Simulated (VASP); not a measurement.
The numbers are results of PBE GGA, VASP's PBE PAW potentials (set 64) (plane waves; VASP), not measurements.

VASP input:

INCAR:
```
ALGO=Normal
EDIFF=1E-6
EDIFFG=-0.02
ENCUT=620
GGA=PE
IBRION=2
ISIF=3
ISMEAR=1
LASPH=.True.
LCHARG=.False.
LMAXMIX=6
LREAL=.False.
LWAVE=.False.
NELM=100
NSW=40
PREC=Accurate
PSTRESS=200
SIGMA=0.1
SYSTEM=IrO2
```

**KPOINTS**
```
kpoints
0
G
7 7 10
```

POSCAR:
```
IrO2
1
    4.4755593235     0.0000000000     0.0000000000
    0.0000000000     4.4755593235     0.0000000000
    0.0000000000     0.0000000000     3.1682757612
Ir O
2 4
Direct
  0.0000000000   0.0000000000   0.0000000000
  0.5000000000   0.5000000000   0.5000000000
  0.3087952961   0.3087952961   0.0000000000
  0.8087952961   0.1912047039   0.5000000000
  0.1912047039   0.8087952961   0.5000000000
  0.6912047039   0.6912047039   0.0000000000
```

POTCAR, in this order: Ir O (PBE.64 set). Program: vasp_std.

The resulting files:

File OSZICAR:
```
       N       E                     dE             d eps       ncg     rms          rms(c)
DAV:   1     0.534147412958E+03    0.53415E+03   -0.24000E+04  3000   0.193E+03
DAV:   2     0.193926470006E+02   -0.51475E+03   -0.50450E+03  3059   0.509E+02
DAV:   3    -0.473583893260E+02   -0.66751E+02   -0.65097E+02  4481   0.177E+02
DAV:   4    -0.500473100791E+02   -0.26889E+01   -0.26698E+01  3710   0.346E+01
DAV:   5    -0.501193351873E+02   -0.72025E-01   -0.71967E-01  3979   0.604E+00    0.513E+01
DAV:   6    -0.429540808464E+02    0.71653E+01   -0.50988E+01  4512   0.635E+01    0.232E+01
DAV:   7    -0.423191831894E+02    0.63490E+00   -0.60703E+00  4547   0.295E+01    0.154E+01
DAV:   8    -0.422072581906E+02    0.11192E+00   -0.57487E-01  4693   0.845E+00    0.799E-01
DAV:   9    -0.422042381081E+02    0.30201E-02   -0.30625E-02  3756   0.132E+00    0.392E-01
DAV:  10    -0.422028397287E+02    0.13984E-02   -0.58094E-03  4060   0.928E-01    0.139E-01
DAV:  11    -0.422027991766E+02    0.40552E-04   -0.11060E-03  3710   0.249E-01    0.545E-02
DAV:  12    -0.422027957738E+02    0.34028E-05   -0.88941E-05  4352   0.112E-01    0.210E-02
DAV:  13    -0.422027976498E+02   -0.18760E-05   -0.11977E-05  3474   0.258E-02    0.372E-03
DAV:  14    -0.422027975251E+02    0.12463E-06   -0.53796E-07  2064   0.801E-03
   1 F= -.34280758E+02 E0= -.34280828E+02  d E =-.342808E+02
       N       E                     dE             d eps       ncg     rms          rms(c)
DAV:   1    -0.429790948153E+02   -0.77630E+00   -0.65041E+01  3006   0.818E+01    0.187E+01
DAV:   2    -0.414410161227E+02    0.15381E+01   -0.36222E+00  3003   0.142E+01    0.966E+00
DAV:   3    -0.411676083085E+02    0.27341E+00   -0.13364E+00  3783   0.113E+01    0.235E+00
DAV:   4    -0.411631683262E+02    0.44400E-02   -0.33428E-02  3527   0.155E+00    0.111E+00
DAV:   5    -0.411623793452E+02    0.78898E-03   -0.30162E-03  3571   0.393E-01    0.103E-01
DAV:   6    -0.411624836115E+02   -0.10427E-03   -0.21556E-04  4022   0.121E-01    0.299E-02
DAV:   7    -0.411624994160E+02   -0.15804E-04   -0.67842E-06  3517   0.222E-02    0.194E-02
DAV:   8    -0.411625030594E+02   -0.36435E-05   -0.13076E-06  2071   0.975E-03    0.315E-03
DAV:   9    -0.411625032236E+02   -0.16417E-06   -0.21710E-07  1784   0.447E-03
   2 F= -.33979715E+02 E0= -.33979832E+02  d E =0.301042E+00
       N       E                     dE             d eps       ncg     rms          rms(c)
DAV:   1    -0.429385734986E+02   -0.17761E+01   -0.32063E+01  3066   0.565E+01    0.116E+01
DAV:   2    -0.421774225692E+02    0.76115E+00   -0.17339E+00  3001   0.981E+00    0.708E+00
DAV:   3    -0.420430307626E+02    0.13439E+00   -0.62569E-01  3864   0.739E+00    0.243E+00
DAV:   4    -0.420412084969E+02    0.18223E-02   -0.19735E-02  3523   0.115E+00    0.989E-01
DAV:   5    -0.420404845048E+02    0.72399E-03   -0.38203E-03  3528   0.348E-01    0.642E-02
DAV:   6    -0.420404778613E+02    0.66435E-05   -0.29181E-04  4272   0.153E-01    0.368E-02
DAV:   7    -0.420404801431E+02   -0.22818E-05   -0.41192E-05  3927   0.516E-02    0.723E-03
DAV:   8    -0.420404795842E+02    0.55894E-06   -0.28518E-06  2704   0.142E-02
   3 F= -.34339528E+02 E0= -.34339611E+02  d E =-.587703E-01
       N       E                     dE             d eps       ncg     rms          rms(c)
DAV:   1    -0.420351119984E+02    0.53681E-02   -0.34110E-03  3032   0.588E-01    0.119E-01
DAV:   2    -0.420350281068E+02    0.83892E-04   -0.20154E-04  3046   0.104E-01    0.680E-02
DAV:   3    -0.420350148772E+02    0.13230E-04   -0.66881E-05  3947   0.814E-02    0.218E-02
DAV:   4    -0.420350151502E+02   -0.27303E-06   -0.12442E-06  1745   0.112E-02
   4 F= -.34339566E+02 E0= -.34339650E+02  d E =-.588085E-01
       N       E                     dE             d eps       ncg     rms          rms(c)
DAV:   1    -0.420306771157E+02    0.43378E-02   -0.78190E-01  3000   0.698E+00    0.782E-01
DAV:   2    -0.420255061736E+02    0.51709E-02   -0.24378E-02  4001   0.144E+00    0.483E-01
DAV:   3    -0.420229345435E+02    0.25716E-02   -0.48926E-03  3962   0.566E-01    0.162E-01
DAV:   4    -0.420228533748E+02    0.81169E-04   -0.68791E-04  3812   0.206E-01    0.581E-02
DAV:   5    -0.420228473484E+02    0.60263E-05   -0.46048E-05  3950   0.676E-02    0.105E-02
DAV:   6    -0.420228473578E+02   -0.93805E-08   -0.36782E-06  3011   0.163E-02
   5 F= -.34340781E+02 E0= -.34340686E+02  d E =-.121517E-02
       N       E                     dE             d eps       ncg     rms          rms(c)
DAV:   1    -0.420301748338E+02   -0.73275E-02   -0.11977E-01  3002   0.274E+00    0.307E-01
DAV:   2    -0.420293840230E+02    0.79081E-03   -0.37129E-03  4001   0.565E-01    0.190E-01
DAV:   3    -0.420289902766E+02    0.39375E-03   -0.74991E-04  3943   0.220E-01    0.638E-02
DAV:   4    -0.420289764339E+02    0.13843E-04   -0.10395E-04  3945   0.816E-02    0.239E-02
DAV:   5    -0.420289748677E+02    0.15662E-05   -0.70180E-06  3446   0.280E-02    0.437E-03
DAV:   6    -0.420289747694E+02    0.98260E-07   -0.55944E-07  1708   0.675E-03
   6 F= -.34341629E+02 E0= -.34341604E+02  d E =-.206322E-02
       N       E                     dE             d eps       ncg     rms          rms(c)
DAV:   1    -0.420283727183E+02    0.60215E-03   -0.29260E-01  3002   0.425E+00    0.227E-01
DAV:   2    -0.420283481292E+02    0.24589E-04   -0.60104E-03  3983   0.702E-01    0.135E-01
DAV:   3    -0.420281922008E+02    0.15593E-03   -0.20780E-04  4075   0.118E-01    0.693E-02
DAV:   4    -0.420281670324E+02    0.25168E-04   -0.47798E-05  3866   0.529E-02    0.166E-02
DAV:   5    -0.420281670051E+02    0.27341E-07   -0.32686E-06  2434   0.177E-02
   7 F= -.34342518E+02 E0= -.34342496E+02  d E =-.888740E-03
```

OUTCAR:
```
------------------------ aborting loop because EDIFF is reached ----------------------------------------
  FORCE on cell =-STRESS in cart. coord.  units (eV):
  Direction    XX          YY          ZZ          XY          YZ          ZX
  --------------------------------------------------------------------------------------
  Total        7.6670220      7.6670220      7.6790227     -0.0000000      0.0000000      0.0000000
  in kB      199.5152816    199.5152816    199.8275689     -0.0000000      0.0000000      0.0000000
  external PRESSURE =      -0.3806226 kB  Pullay stress =     200.0000000 kB
  volume of cell :       61.57
      direct lattice vectors                 reciprocal lattice vectors
     4.419401367 -0.000000000  0.000000000     0.226274990  0.000000000  0.000000000
    -0.000000000  4.419401367  0.000000000     0.000000000  0.226274990  0.000000000
     0.000000000  0.000000000  3.152348589     0.000000000  0.000000000  0.317223801
  FREE ENERGIE OF THE ION-ELECTRON SYSTEM (eV)
  ---------------------------------------------------
  free  energy   TOTEN  =       -42.0281670051 eV

  energy  without entropy=      -42.0281007052  energy(sigma->0) =      -42.02814491
  enthalpy is  TOTEN    =       -34.3425181095 eV   P V=        7.6856488956

 reached required accuracy - stopping structural energy minimisation
```
(Selected blocks of OUTCAR.)

### CONTCAR
```
IrO2
   1.00000000000000
     4.4194013668624548   -0.0000000000000000    0.0000000000000000
    -0.0000000000000000    4.4194013668624548    0.0000000000000000
     0.0000000000000000    0.0000000000000000    3.1523485888483105
  Ir              O
     2     4
Direct
     0.0000000000000000    1.0000000000000000    1.0000000000000000
     0.5000000000000000    0.5000000000000000    0.5000000000000000
     0.3092374336411488    0.3092374336411488    0.0000000000000000
     0.8092374336411489    0.1907625663588512    0.5000000000000000
     0.1907625663588512    0.8092374336411489    0.5000000000000000
     0.6907625663588511    0.6907625663588511    1.0000000000000000
```

Energy and stress use the plane-wave basis of the starting cell.

The compound is IrO2 in the rutile structure. This run relaxes it under an external pressure of 20 GPa. Symmetry was kept, so distortions that lower it aren't found.
